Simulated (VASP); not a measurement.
# Li27HS in VASP: a series of runs, part 2 of 2

VASP 6.6.1. The steps go on from the part before.

**4. Single point, PBE**

File INCAR:

```
SYSTEM = Li27HS
ALGO     = Normal         ! electronic algorithm
EDIFF    = 1E-6           ! SCF threshold, eV
ENCUT    = 520            ! plane-wave cutoff, eV
GGA      = PE             ! functional
ISIF     = 2              ! what is computed and relaxed
ISMEAR   = 0              ! smearing method
LASPH    = .TRUE.         ! aspherical terms in the spheres
LCHARG   = .TRUE.         ! write CHGCAR
LELF     = .TRUE.         ! ELF
LREAL    = Auto         
LVHAR    = .TRUE.       
LWAVE    = .FALSE.        ! write WAVECAR
NBANDS   = 64             ! bands
NELM     = 80             ! most SCF steps
PREC     = Accurate       ! precision mode
SIGMA    = 0.05           ! smearing width, eV
```

File KPOINTS:

```
k-points
0
G
  2 2 1
  0 0 0
```

File POSCAR:

```
Li27HS
1.0
   10.4700000000      0.0000000000      0.0000000000
    5.2350000000      7.4034080000      0.0000000000
    0.0000000000      0.0000000000     15.9356050000
Li S H
27 1 1
Direct
    0.0000000000      0.0000000000      0.0627525594
    0.3333333333      0.0000000000      0.0627525594
    0.6666666667      0.0000000000      0.0627525594
   -0.0000000225      0.3333333784      0.0627525594
    0.3333333108      0.3333333784      0.0627525594
    0.6666666442      0.3333333784      0.0627525594
    0.0000000225      0.6666666216      0.0627525594
    0.3333333558      0.6666666216      0.0627525594
    0.6666666892      0.6666666216      0.0627525594
   -0.1798777011      0.3783874940      0.2085715604
    0.1369681919      0.4034452782      0.2089296265
    0.4528365771      0.4012007713      0.2082496397
   -0.1935069830      0.7252693624      0.2016186395
    0.1151066765      0.7491541733      0.2024046153
    0.4822195173      0.7051349865      0.2309097772
   -0.2238424519      1.0789208159      0.2082367754
    0.1523190571      1.0523349517      0.2091987722
    0.4633615666      1.0651817379      0.2087815932
   -0.0461380140      0.0410250252      0.3423279505
    0.3861543561     -0.0387196005      0.3784845947
    0.6555782166      0.0098389823      0.3600268706
    0.0331375974      0.3170264289      0.3507157714
    0.3236131272      0.3443745097      0.3586330735
    0.6392309306      0.3675677472      0.3578625349
   -0.0070363779      0.6820257644      0.3483283503
    0.2624875033      0.7197885082      0.3569590235
    0.6953378326      0.6765636853      0.3686972035
    0.4913341529      0.6578487907      0.3865203737
    0.5755659593      0.9054917681      0.4069804692
```

Potentials or basis: VASP PAW PBE potentials, release 64 (Li_sv, S, H).

Command:

```bash
$ cat potpaw_PBE.64/Li_sv/POTCAR potpaw_PBE.64/S/POTCAR potpaw_PBE.64/H/POTCAR > POTCAR
$ mpirun -np 1 vasp_std > vasp.out
```

OUTCAR:

```text
SYSTEM = Li27HS
   EDIFF = 1E-6
   ENCUT = 520
   GGA = PE
   ISIF = 2
   ISMEAR = 0
   LASPH = .TRUE.
   LREAL = Auto
   NELM = 80
   PREC = Accurate

 ion  position               nearest neighbor table
   1  0.000  0.000  0.063-
   2  0.333  0.000  0.063-
   3  0.667  0.000  0.063-
   4  1.000  0.333  0.063-
   5  0.333  0.333  0.063-
   6  0.667  0.333  0.063-
   7  0.000  0.667  0.063-
   8  0.333  0.667  0.063-
   9  0.667  0.667  0.063-
  10  0.820  0.378  0.209-
  11  0.137  0.403  0.209-
  12  0.453  0.401  0.208-
  13  0.806  0.725  0.202-
  14  0.115  0.749  0.202-
  15  0.482  0.705  0.231-  28 2.51
  16  0.776  0.079  0.208-
  17  0.152  0.052  0.209-
  18  0.463  0.065  0.209-
  19  0.954  0.041  0.342-
  20  0.386  0.961  0.378-  28 2.30
  21  0.656  0.010  0.360-
  22  0.033  0.317  0.351-
  23  0.324  0.344  0.359-
  24  0.639  0.368  0.358-  28 2.20
  25  0.993  0.682  0.348-
  26  0.262  0.720  0.357-  28 2.17
  27  0.695  0.677  0.369-  28 2.26
  28  0.491  0.658  0.387-  26 2.17  24 2.20  27 2.26  20 2.30  15 2.51
  29  0.576  0.905  0.407-

  LATTYP: Found a base centered orthorhombic cell.
 ALAT       =    10.4700000000
 B/A-ratio  =     1.4142135626
 C/A-ratio  =     1.5220253104

  Lattice vectors:

 A1 = (   5.2350000000,  -7.4034080000,   0.0000000000)
 A2 = (   5.2350000000,   7.4034080000,   0.0000000000)
 A3 = (   0.0000000000,   0.0000000000,  15.9356050000)

Analysis of symmetry for initial positions (statically):
=====================================================================
 Subroutine PRICEL returns:
 Original cell was already a primitive cell.

[... 170 lines left out ...]
   EFERMI_NEDOS =   21; number of points for ismear=-14 and -15
   IALGO  =     38    algorithm
   IMIX   =      4    mixing-type and parameters
     AMIX     =   0.40;   BMIX     =  1.00
     AMIX_MAG =   1.60;   BMIX_MAG =  1.00
  volume/ion in A,a.u.               =      42.59       287.44
  Fermi-wavevector in a.u.,A,eV,Ry     =   0.678662  1.282485  6.266597  0.460582
  Thomas-Fermi vector in A             =   1.756631
   LORBIT       =      0    0 simple, 1 ext, 2 COOP (PROOUT), +10 PAW based schemes
   GGA     = PE    functional components
   LHFCALC =     F    Hartree Fock is set to
   AEXX    =    0.0000 exact exchange contribution
   IVDW    =     0    specifies the selected vdW correction
   LEPSILON=     F    determine dielectric tensor
   LRPA    =     F    only Hartree local field effects (RPA)
 non-spin polarized calculation
 Gauss-broadening in eV      SIGMA  =   0.05
  energy-cutoff  :      520.00
  volume of cell :     1235.23
 maximum number of plane-waves:     33311
 NGX is ok and might be reduce to    80
   NGX = 39   NGY = 33   NGZ = 59

 number of electron      87.9999951 magnetization

 Free energy of the ion-electron system (eV)
  ---------------------------------------------------
  ext. energy  EPLUGINS =         0.00000000
  ---------------------------------------------------
  free energy    TOTEN  =       -57.64652462 eV

  energy without entropy =      -57.63091883  energy(sigma->0) =      -57.63872172

 E-fermi :  -1.2952     XC(G=0):  -4.1848

 val. band max:       -1.3055487301   @ k =   0.5000   0.5000   0.0000
 cond. band min:      -1.2828339988   @ k =   0.0000   0.5000   0.0000
 fundamental gap:      0.0227147313
 Fermi energy:        -1.2951817132

 k-point     1 :       0.0000    0.0000    0.0000
  band No.  band energies     occupation
      1     -48.5567      2.00000
      2     -48.4140      2.00000
      3     -48.3945      2.00000
      4     -48.3662      2.00000
      5     -48.3595      2.00000
      6     -48.2907      2.00000
[... 225 lines left out ...]
     55      -0.0892      0.00000
     56       0.0521      0.00000
 [bands above 56 left out]

------------------------ aborting loop because EDIFF is reached ----------------------------------------

  FORCE on cell =-STRESS in cart. coord.  units (eV):
  Direction    XX          YY          ZZ          XY          YZ          ZX
  --------------------------------------------------------------------------------------
  -------------------------------------------------------------------------------------
  Total        1.3401653      0.5424260     -1.1954520      0.6710567      0.1621850      0.5400796
  in kB        1.7382892      0.7035649     -1.5505858      0.8704080      0.2103654      0.7005215
  external PRESSURE =       0.2970894 kB  Pullay stress =       0.0000000 kB

 VOLUME and BASIS-vectors are now :
 -----------------------------------------------------------------------------
  energy-cutoff  :      520.00
  volume of cell :     1235.23
      direct lattice vectors                 reciprocal lattice vectors
    10.470000000  0.000000000  0.000000000     0.095510984 -0.067536464  0.000000000
     5.235000000  7.403408000  0.000000000     0.000000000  0.135072929  0.000000000
     0.000000000  0.000000000 15.935605000     0.000000000  0.000000000  0.062752559

 POSITION                                       TOTAL-FORCE (eV/Angst)
 -----------------------------------------------------------------------------------
      0.00000      0.00000      1.00000        -0.010012     -0.025123      0.010254
      3.49000      0.00000      1.00000        -0.012756     -0.035791      0.051283
      6.98000      0.00000      1.00000         0.012789     -0.041452     -0.020592
     12.21500      2.46780      1.00000         0.026181      0.015421     -0.021924
      5.23500      2.46780      1.00000         0.000208      0.038829     -0.035774
      8.72500      2.46780      1.00000        -0.008774     -0.030895      0.056286
[... 21 lines left out ...]
      8.58811      4.87032      6.15944        -0.095322     -0.091230     -0.259972
     10.76642      6.70372      6.48548         0.323509      0.288490     -0.056821
 -----------------------------------------------------------------------------------
    total drift:                                0.002738     -0.009297     -0.011658

  FREE ENERGIE OF THE ION-ELECTRON SYSTEM (eV)
  ---------------------------------------------------
  free  energy   TOTEN  =       -57.6465246205 eV

  energy  without entropy=      -57.6309188258  energy(sigma->0) =      -57.63872172
```

OSZICAR:

```text
N       E                     dE             d eps       ncg     rms          rms(c)
DAV:   1     0.509312258421E+03    0.50931E+03   -0.40974E+04   576   0.120E+03
DAV:   2     0.788837545518E+02   -0.43043E+03   -0.40539E+03   600   0.322E+02
DAV:   3    -0.180492999718E+02   -0.96933E+02   -0.95352E+02   904   0.930E+01
[... 13 lines left out ...]
DAV:  17    -0.576464432247E+02   -0.60547E-03   -0.23732E-04   568   0.271E-02    0.111E-02
DAV:  18    -0.576465138268E+02   -0.70602E-04   -0.36035E-05   528   0.125E-02    0.311E-03
DAV:  19    -0.576465209980E+02   -0.71712E-05   -0.65948E-06   576   0.586E-03    0.176E-03
DAV:  20    -0.576465236994E+02   -0.27014E-05   -0.71781E-07   464   0.287E-03    0.758E-04
DAV:  21    -0.576465246205E+02   -0.92103E-06   -0.28149E-07   376   0.182E-03
   1 F= -.57646525E+02 E0= -.57638722E+02  d E =-.156058E-01
```

stdout:

```text
POSCAR found type information on POSCAR LiS H
 POSCAR found :  3 types and      29 ions
 scaLAPACK will be used
 LDA part: xc-table for (Slater+PW92), standard interpolation
 POSCAR, INCAR and KPOINTS ok, starting setup
 FFT: planning ... GRIDC
 FFT: planning ... GRID_SOFT
 FFT: planning ... GRID
 WAVECAR not read
 entering main loop
```

It took 20 min on 1 thread of Intel Xeon Platinum 8175M at 2.50GHz (Skylake/Cascade Lake), shared host; peak memory 1.3 GiB.

Results:

| Property | Result |
| --- | --- |
| Free energy | -57.6465 eV |
| Largest force | 0.437 eV/Å |
| Band gap on the k mesh | zero (bands 44 and 45 overlap by 0.19 eV) |

Forces in eV/Å, atoms in the order of the input:
```
Li  -0.010 -0.025  0.010
Li  -0.013 -0.036  0.051
Li   0.013 -0.041 -0.021
Li   0.026  0.015 -0.022
Li   0.000  0.039 -0.036
Li  -0.009 -0.031  0.056
Li   0.005  0.005 -0.149
Li  -0.045  0.056  0.107
Li  -0.009  0.022  0.111
Li   0.011 -0.006  0.014
Li   0.004  0.010  0.009
Li  -0.015 -0.008 -0.001
Li  -0.013 -0.014 -0.012
Li  -0.021  0.018 -0.029
Li  -0.011 -0.014  0.114
Li  -0.013 -0.016 -0.010
Li   0.010  0.006  0.006
Li   0.005  0.026 -0.013
Li  -0.025 -0.022 -0.023
Li   0.087 -0.073  0.104
Li   0.003 -0.014 -0.013
Li  -0.003 -0.007  0.003
Li  -0.027 -0.028 -0.008
Li  -0.026 -0.122 -0.031
Li  -0.016 -0.019 -0.023
Li  -0.134 -0.001 -0.017
Li  -0.004  0.081  0.139
S   -0.095 -0.091 -0.260
H    0.324  0.288 -0.057
```

Caveat: the k points lie up to 0.37 Å⁻¹ apart; the cutoff is under 1.25 times the usual one of these potentials, so pressure, stress and relaxed cells hold a basis-set (Pulay) error; there is no dipole correction, which matters where the two faces differ.

**5. Overview**

| cell | gap on the mesh (eV) | largest force (eV/Å) |
| --- | --- | --- |
| as given, atomic positions A | none | 0.35 |
| as given, atomic positions B | none | 0.10 |
| as given, atomic positions C | none | 0.44 |

Alike in all rows: task single point; level PBE; potentials or basis VASP PAW PBE potentials, release 64 (Li_sv, S, H); no spin polarisation; k mesh 2 × 2 × 1; cutoff (eV) 520; smearing gaussian 0.05 eV.

Caveats: all runs use coarse meshes; the cutoff is under 1.25 times the usual one of these potentials, so pressure, stress and relaxed cells hold a basis-set (Pulay) error; there is no dipole correction, which matters where the two faces differ.

Total energies depend on the potentials used, so only differences within one code and one set of settings carry meaning.

The gap in the log of VASP goes by the Fermi energy; the results here count the filled bands.